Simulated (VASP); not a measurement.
# EuZn in VASP: single point with PBE

Aim: the single point of EuZn with PBE.

Program: VASP 6.6.1. These are calculated values, not measurements. Logs are shortened: lines on timing, memory, paths and dates and some standing lists are left out, and cuts for length are marked.

### 1 The cell of the first run

The cell holds a slab with vacuum, 4 atoms: a = 3.743 Å, b = 3.743 Å, c = 22.615 Å, α = 90.00°, β = 90.00°, γ = 90.00°.

### 2 Single point, PBE, collinear spin, typed start (clean slab, lower half held)

Input file INCAR:

```
PREC = Accurate
ENCUT = 520
EDIFF = 1E-6
ISMEAR = 0
SIGMA = 0.1
LREAL = F
LASPH = T
NELM = 150
ALGO = Normal
ISIF = 2
LWAVE = F
LCHARG = T
ISPIN = 2
MAGMOM = 0 0 7.46 7.46
LORBIT = 11
LMAXMIX = 6
LDIPOL = T
IDIPOL = 3
DIPOL = 0.5 0.5 0.501
GGA = PE
LELF = T
LVHAR = T
LVACPOTAV = T
NBANDS = 41
```

Input file KPOINTS:

```
Automatic mesh
0
Gamma
  8 8 1
```

Input file POSCAR:

```
EuZn
1.0
    3.7430777905      0.0000000000      0.0000000000
    0.0000000000      3.7430777905      0.0000000000
    0.0000000000      0.0000000000     22.6146166857
Zn Eu
2 2
Direct
    0.5000000000      0.5000000000      0.3758631030
    0.5000000000      0.5000000000      0.5456870596
    0.0000000000      0.0000000000      0.4586210343
    0.0000000000      0.0000000000      0.6222572883
```

Potentials or basis: VASP PAW PBE potentials, release 64 (Zn, Eu).

Command:

```
$ cat potpaw_PBE.64/Zn/POTCAR potpaw_PBE.64/Eu/POTCAR > POTCAR
$ mpirun -np 1 vasp_std > vasp.out
```

OUTCAR:

```text
PREC = Accurate
   ENCUT = 520
   EDIFF = 1E-6
   ISMEAR = 0
   LREAL = F
   LASPH = T
   NELM = 150
   ISIF = 2
   ISPIN = 2
   LORBIT = 11
   GGA = PE

 ion  position               nearest neighbor table
   1  0.500  0.500  0.376-   3 3.24   3 3.24   3 3.24   3 3.24
   2  0.500  0.500  0.546-   4 3.16   4 3.16   4 3.16   4 3.16   3 3.30   3 3.30   3 3.30   3 3.30

   3  0.000  0.000  0.459-   1 3.24   1 3.24   1 3.24   1 3.24   2 3.30   2 3.30   2 3.30   2 3.30

   4  0.000  0.000  0.622-   2 3.16   2 3.16   2 3.16   2 3.16

  LATTYP: Found a simple tetragonal cell.
 ALAT       =     3.7430777905
 C/A-ratio  =     6.0417169911

  Lattice vectors:

 A1 = (   3.7430777905,   0.0000000000,   0.0000000000)
 A2 = (   0.0000000000,   3.7430777905,   0.0000000000)
 A3 = (   0.0000000000,   0.0000000000,  22.6146166857)

Analysis of symmetry for initial positions (statically):
=====================================================================
 Subroutine PRICEL returns:
 Original cell was already a primitive cell.

 Routine SETGRP: Setting up the symmetry group for a
 simple tetragonal supercell.

 Subroutine GETGRP returns: Found  8 space group operations
 (whereof  8 operations were pure point group operations)
 out of a pool of 16 trial point group operations.

The static configuration has the point symmetry C_4v.

Analysis of symmetry for dynamics (positions and initial velocities):
=====================================================================
 Subroutine PRICEL returns:
 Original cell was already a primitive cell.

 Routine SETGRP: Setting up the symmetry group for a
 simple tetragonal supercell.

 Subroutine GETGRP returns: Found  8 space group operations
 (whereof  8 operations were pure point group operations)
 out of a pool of 16 trial point group operations.

The dynamic configuration has the point symmetry C_4v.

Analysis of structural, dynamic, and magnetic symmetry:
=====================================================================
 Subroutine PRICEL returns:
 Original cell was already a primitive cell.

 Routine SETGRP: Setting up the symmetry group for a
 simple tetragonal supercell.

 Subroutine GETGRP returns: Found  8 space group operations
 (whereof  8 operations were pure point group operations)
 out of a pool of 16 trial point group operations.

The overall configuration has the point symmetry C_4v.

 Subroutine INISYM returns: Found  8 space group operations
 (whereof  8 operations are pure point group operations),
 and found     1 'primitive' translations

----------------------------------------------------------------------------------------

                                     Primitive cell

  volume of cell :     316.8451

  direct lattice vectors                    reciprocal lattice vectors
     3.743077791  0.000000000  0.000000000     0.267159823  0.000000000  0.000000000
     0.000000000  3.743077791  0.000000000     0.000000000  0.267159823  0.000000000
     0.000000000  0.000000000 22.614616686     0.000000000  0.000000000  0.044219189

  length of vectors
     3.743077791  3.743077791 22.614616686     0.267159823  0.267159823  0.044219189

  position of ions in fractional coordinates (direct lattice)
     0.500000000  0.500000000  0.375863103
     0.500000000  0.500000000  0.545687060
     0.000000000  0.000000000  0.458621034
     0.000000000  0.000000000  0.622257288

  ion indices of the primitive-cell ions
   primitive index   ion index
                 1           1
                 2           2
                 3           3
                 4           4

----------------------------------------------------------------------------------------

 KPOINTS: Automatic mesh

Automatic generation of k-mesh.
 Grid dimensions read from file:
 generate k-points for:    8    8    1

 Generating k-lattice:

  Cartesian coordinates                     Fractional coordinates (reciprocal lattice)
     0.033394978  0.000000000  0.000000000     0.125000000  0.000000000  0.000000000
     0.000000000  0.033394978  0.000000000     0.000000000  0.125000000  0.000000000
     0.000000000  0.000000000  0.044219189     0.000000000  0.000000000  1.000000000

  Length of vectors
     0.033394978  0.033394978  0.044219189

  Shift w.r.t. Gamma in fractional coordinates (k-lattice)
     0.000000000  0.000000000  0.000000000

 Subroutine IBZKPT returns following result:
 ===========================================

 Found     15 irreducible k-points:

 Following reciprocal coordinates:
            Coordinates               Weight
  0.000000  0.000000  0.000000      1.000000
  0.125000  0.000000  0.000000      4.000000
  0.250000  0.000000  0.000000      4.000000
  0.375000  0.000000  0.000000      4.000000
  0.500000  0.000000  0.000000      2.000000
  0.125000  0.125000  0.000000      4.000000
  0.250000  0.125000  0.000000      8.000000
  0.375000  0.125000  0.000000      8.000000
  0.500000  0.125000  0.000000      4.000000
  0.250000  0.250000  0.000000      4.000000
  0.375000  0.250000  0.000000      8.000000
  0.500000  0.250000  0.000000      4.000000
  0.375000  0.375000  0.000000      4.000000
  0.500000  0.375000  0.000000      4.000000
  0.500000  0.500000  0.000000      1.000000
   k-points           NKPTS =     15   k-points in BZ     NKDIM =     15   number of bands    NBANDS=     41
   number of dos      NEDOS =    301   number of ions     NIONS =      4
   total plane-waves  NPLWV = 131712
   dimension x,y,z NGX =    28 NGY =   28 NGZ =  168
   dimension x,y,z NGXF=    56 NGYF=   56 NGZF=  336
   ions per type =               2   2
   NGX,Y,Z   is equivalent  to a cutoff of  12.44, 12.44, 12.35 a.u.
   NGXF,Y,Z  is equivalent  to a cutoff of  24.87, 24.87, 24.70 a.u.
 SYSTEM =  unknown system
   PREC   = accura    normal or accurate (medium, high low for compatibility)
   ISTART =      0    job   : 0-new  1-cont  2-samecut
   ICHARG =      2    charge: 1-file 2-atom 10-const
   ISPIN  =      2    spin polarized calculation?
   LNONCOLLINEAR =      F non collinear calculations
   LSORBIT =      F    spin-orbit coupling
   LASPH  =      T    aspherical Exc in radial PAW
   ENCUT  =  520.0 eV  38.22 Ry    6.18 a.u.   6.96  6.96 42.05*2*pi/ulx,y,z
   NELM   =    150;   NELMIN=  2; NELMDL= -5     # of ELM steps
   EDIFF  = 0.1E-05   stopping-criterion for ELM
   LREAL  =      F    real-space projection
   EDIFFG = 0.1E-04   stopping-criterion for IOM
   NSW    =      0    number of steps for IOM
   IBRION =     -1    ionic relax: 0-MD 1-quasi-New 2-CG
   NFREE  =      0    steps in history (QN), initial steepest desc. (CG)
   ISIF   =      2    stress and relaxation
   ISYM   =      2    0-nonsym 1-usesym 2-fastsym
   POTIM  = 0.5000    time-step for ionic-motion
   TEBEG  =    0.0;   TEEND  =   0.0 temperature during run
   PSTRESS=    0.0 pullay stress
   NELECT =      58.0000    total number of electrons
   NUPDOWN=      -1.0000    fix difference up-down
   EMIN   =  10.00;   EMAX   =-10.00  energy-range for DOS
   EFERMI =   0.00;   METHOD = LEGACY
   ISMEAR =     0;   SIGMA  =   0.10  broadening in eV -4-tet -1-fermi 0-gaus
   EFERMI_NEDOS =   21; number of points for ismear=-14 and -15
   IALGO  =     38    algorithm
   IMIX   =      4    mixing-type and parameters
     AMIX     =   0.40;   BMIX     =  1.00
     AMIX_MAG =   1.60;   BMIX_MAG =  1.00
  volume/ion in A,a.u.               =      79.21       534.54
  Fermi-wavevector in a.u.,A,eV,Ry     =   0.929541  1.756578 11.756064  0.864046
  Thomas-Fermi vector in A             =   2.055835
   LORBIT       =     11    0 simple, 1 ext, 2 COOP (PROOUT), +10 PAW based schemes
   GGA     = PE    functional components
   LHFCALC =     F    Hartree Fock is set to
   AEXX    =    0.0000 exact exchange contribution
   IVDW    =     0    specifies the selected vdW correction
   LEPSILON=     F    determine dielectric tensor
   LRPA    =     F    only Hartree local field effects (RPA)
 spin polarized calculation
 Gauss-broadening in eV      SIGMA  =   0.10
  energy-cutoff  :      520.00
  volume of cell :      316.85
 maximum number of plane-waves:      8572
 NGX is ok and might be reduce to    28
   NGX = 13   NGY = 13   NGZ = 85

 dipolmoment           0.000000      0.000000      0.009353 electrons x Angstroem

 number of electron      58.0000036 magnetization      14.4035876

 dipolmoment           0.000000      0.000000     -0.070593 electrons x Angstroem

 Free energy of the ion-electron system (eV)
  ---------------------------------------------------
  ext. energy  EPLUGINS =         0.00000000
  ---------------------------------------------------
  free energy    TOTEN  =       -24.81394973 eV

  energy without entropy =      -24.79805613  energy(sigma->0) =      -24.80600293

 E-fermi :  -1.2259     XC(G=0):  -4.1192

 val. band max:       -1.2687224399   @ k =   0.3750   0.2500   0.0000
 cond. band min:      -1.2095748974   @ k =   0.0000   0.0000   0.0000
 fundamental gap:      0.0591475425
 Fermi energy:        -1.2259078955

 spin component 1

 k-point     1 :       0.0000    0.0000    0.0000
  band No.  band energies     occupation
      1     -42.8317      1.00000
      2     -42.7393      1.00000
      3     -21.7765      1.00000
      4     -21.4838      1.00000
      5     -21.4382      1.00000
      6     -21.4382      1.00000
[... 33 lines left out ...]
     40       0.8167      0.00000
     41       0.8167      0.00000

 k-point     2 :       0.1250    0.0000    0.0000
  band No.  band energies     occupation
      1     -42.8290      1.00000
      2     -42.7365      1.00000
      3     -21.7695      1.00000
      4     -21.4932      1.00000
      5     -21.4777      1.00000
      6     -21.4335      1.00000
[... 561 lines left out ...]
     40      -0.0046      0.00000
     41       0.8721      0.00000

 k-point    15 :       0.5000    0.5000    0.0000
  band No.  band energies     occupation
      1     -42.7943      1.00000
      2     -42.7015      1.00000
      3     -21.7489      1.00000
      4     -21.7489      1.00000
      5     -21.6872      1.00000
      6     -21.6635      1.00000
[... 33 lines left out ...]
     40      -0.1409      0.00000
     41       1.0523      0.00000
 Fermi energy:        -1.2259078955

 spin component 2

 k-point     1 :       0.0000    0.0000    0.0000
  band No.  band energies     occupation
      1     -39.7167      1.00000
      2     -39.6465      1.00000
      3     -19.5488      1.00000
      4     -19.2312      1.00000
      5     -19.1490      1.00000
      6     -19.1490      1.00000
[... 33 lines left out ...]
     40       3.1848      0.00000
     41       3.2860      0.00000

 k-point     2 :       0.1250    0.0000    0.0000
  band No.  band energies     occupation
      1     -39.7131      1.00000
      2     -39.6430      1.00000
      3     -19.5390      1.00000
      4     -19.2239      1.00000
      5     -19.2184      1.00000
      6     -19.1429      1.00000
[... 561 lines left out ...]
     40       3.3496      0.00000
     41       3.3513      0.00000

 k-point    15 :       0.5000    0.5000    0.0000
  band No.  band energies     occupation
      1     -39.6685      1.00000
      2     -39.5987      1.00000
      3     -19.5335      1.00000
      4     -19.5335      1.00000
      5     -19.4497      1.00000
      6     -19.4497      1.00000
[... 33 lines left out ...]
     40       3.3667      0.00000
     41       3.3706      0.00000

------------------------ aborting loop because EDIFF is reached ----------------------------------------

  FORCE on cell =-STRESS in cart. coord.  units (eV):
  Direction    XX          YY          ZZ          XY          YZ          ZX
  --------------------------------------------------------------------------------------
  -------------------------------------------------------------------------------------
  Total       -0.6505372     -0.6505372     -0.2829217      0.0000000      0.0000000      0.0000000
  in kB       -3.2895444     -3.2895444     -1.4306387      0.0000000      0.0000000      0.0000000
  external PRESSURE =      -2.6699092 kB  Pullay stress =       0.0000000 kB

 VOLUME and BASIS-vectors are now :
 -----------------------------------------------------------------------------
  energy-cutoff  :      520.00
  volume of cell :      316.85
      direct lattice vectors                 reciprocal lattice vectors
     3.743077791  0.000000000  0.000000000     0.267159823  0.000000000  0.000000000
     0.000000000  3.743077791  0.000000000     0.000000000  0.267159823  0.000000000
     0.000000000  0.000000000 22.614616686     0.000000000  0.000000000  0.044219189

 POSITION                                       TOTAL-FORCE (eV/Angst)
 -----------------------------------------------------------------------------------
      1.87154      1.87154      8.50000        -0.000000     -0.000000      0.132953
      1.87154      1.87154     12.34050         0.000000      0.000000     -0.006589
      0.00000      0.00000     10.37154         0.000000     -0.000000     -0.122937
      0.00000      0.00000     14.07211         0.000000     -0.000000     -0.003427
 -----------------------------------------------------------------------------------
    total drift:                                0.000000      0.000000      0.000700

  FREE ENERGIE OF THE ION-ELECTRON SYSTEM (eV)
  ---------------------------------------------------
  free  energy   TOTEN  =       -24.8139497251 eV

  energy  without entropy=      -24.7980561281  energy(sigma->0) =      -24.80600293

 vacuum level on the upper side and lower side of the slab         1.542         2.456

 total charge

# of ion       s       p       d       f       tot
--------------------------------------------------
    1        0.744   0.172   9.720   0.000  10.635
    2        0.701   0.344   9.688   0.000  10.733
    3        2.067   5.719   0.345   6.611  14.743
    4        2.076   5.718   0.301   6.683  14.778
--------------------------------------------------
tot          5.588  11.954  20.053  13.294  50.889

 magnetization (x)

# of ion       s       p       d       f       tot
--------------------------------------------------
    1       -0.016   0.036   0.001   0.000   0.021
    2       -0.013   0.020   0.006   0.000   0.013
    3       -0.000  -0.103   0.113   6.599   6.608
    4       -0.002  -0.104   0.092   6.673   6.658
--------------------------------------------------
tot         -0.032  -0.151   0.212  13.271  13.301
```

Wall time 20 min (1 thread of Intel Xeon 6975P-C (Granite Rapids), shared host); peak memory 0.64 GiB.

What came out:

```yaml
Free_energy: -24.8139 eV
Largest_force: 0.133 eV/Å
Band_gap_on_the_k_mesh: none (metal or under the smearing width)
Net_moment: 14.40 μB per cell
Site_moments: Zn +0.02, +0.01; Eu +6.61, +6.66 μB
Valence_electrons_inside_the_program's_atomic_spheres: Zn 10.63, 10.73; Eu 14.74, 14.78
Work_function_of_the_upper_face: 2.77 eV
Work_function_of_the_lower_face: 3.68 eV
```

Forces on the atoms (eV/Å):
```
Zn   0.000  0.000  0.133
Zn   0.000  0.000 -0.007
Eu   0.000  0.000 -0.123
Eu   0.000  0.000 -0.003
```

Caveat: spin-orbit coupling is left out, which moves the levels of the heavy elements; without U or exact exchange the f levels are misplaced, which can shift volumes. The state reached can hang on the start; a lower one may exist.
